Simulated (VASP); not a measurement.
Runs of VASP 6.6.1 on C4SH4. The cell holds a molecule in a box, 9 atoms: a = 14.657 Å, b = 15.157 Å, c = 15.657 Å, α = 90.00°, β = 90.00°, γ = 90.00°. 

```csv
level,potentials or basis,gap on the mesh (eV),largest force (eV/Å)
PBEsol,"VASP PAW PBE potentials, release 64 (C, S, H)",4.51,0.32
LDA,"VASP PAW LDA potentials, release 64 (C, S, H)",4.49,0.71
rev-vdW-DF2,"VASP PAW PBE potentials, release 64 (C, S, H)",4.47,(a)
RPBE,"VASP PAW PBE potentials, release 64 (C, S, H)",4.49,0.32
optB86b-vdW,"VASP PAW PBE potentials, release 64 (C, S, H)",4.47,0.09
```

Alike in all rows: task single point; no spin polarisation; cell as given; k mesh 1 × 1 × 1; cutoff (eV) 400; smearing gaussian 0.01 eV.

**Question.** Estimate the missing entries.

**Answer.** (a) 0.11.

Caveats: the PAW data sets were made with another functional, which shifts forces and pressure a little (some runs).

Runs at the PBE level aren't shown here.

Timing: 5 timed runs behind this (inputs of 9 atoms) took 50 s to 13 min of wall time each (median 72 s), on 4 MPI ranks of Intel Xeon Platinum 8559C (Emerald Rapids). The hosts were shared with other jobs, which can slow a run.
